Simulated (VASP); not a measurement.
A convergence study with VASP on Sn (diamond): one setting is varied, all else stays as given below, so the limit is that of these other settings.

```yaml
crystal:
  lattice:
    - [0.00000, 3.24450, 3.24450]
    - [3.24450, 0.00000, 3.24450]
    - [3.24450, 3.24450, 0.00000]
  atoms:
    - { symbol: Sn, position: [0.00000, 0.00000, 0.00000] }
    - { symbol: Sn, position: [0.25000, 0.25000, 0.25000] }
```

The numbers are results of PBE GGA, VASP's PBE PAW potentials (set 64) (plane waves; VASP), not measurements. The tightest run used: 550 eV cut-off, 16×16×16 Γ-centred mesh, Gaussian smearing of 0.050 eV, potentials Sn_d.

```tsv
setting	E (eV/atom)	pressure (GPa)	irreducible k-points
1×1×1 mesh	4.0027	62.08	1
2×2×2 mesh	-2.7210	12.40	3
3×3×3 mesh	-3.5248	4.85	4
4×4×4 mesh	-3.7229	3.92	8
5×5×5 mesh	-3.7812	3.44	10
6×6×6 mesh	-3.8037	3.29	16
7×7×7 mesh	-3.8126	3.23	20
8×8×8 mesh	-3.8169	3.20	29
```

Task: These are the cheaper rows. Estimate the results at 16×16×16 mesh, and how far the last row shown lies from them.

Result: 
```
quantity        tightest run  last row shown is off by
--------------  ------------  ------------------------
E (eV/atom)          -3.8214                    0.0046
pressure (GPa)          3.19                      0.01
```

Left out are rungs that failed or repeat a setting and relaxations that didn't move; long series are thinned to 24 rows.

The compound is Sn in the diamond structure, grey tin, stable below 13 °C. The cell was not relaxed at this level.
